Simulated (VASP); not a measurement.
G0W0@PBE gap of BP (zinc blende) on a 4×4×4 Γ-centred mesh, against ENCUTGW, at NBANDS = 192 and NOMEGA = 64; VASP with its GW potentials, 500 eV. The gap is the smallest on this mesh. Fit it as a straight line in ENCUTGW^(−3/2).

| ENCUTGW | gap (eV) |
|---|---|
| 120 | 1.899 |
| 160 | 1.959 |
| 200 | 1.990 |
| 250 | 2.009 |

Task: Fit the rows as the text says and predict the value at 300.

Result: The intercept, the line's extrapolation in ENCUTGW alone, is 2.066 eV. The line misses the rows by up to 0.002 and gives 2.024 at 300. The run gave 2.017, -0.007 from the line. With NBANDS held at 192 the gap flattens faster than the line, so the intercept is probably above the true limit at this number of bands.

Left out are failed runs, those that VASP or the mesh makes unfit, and the lowest settings.

The compound is BP in the zinc blende structure. The cell was not relaxed at this level.
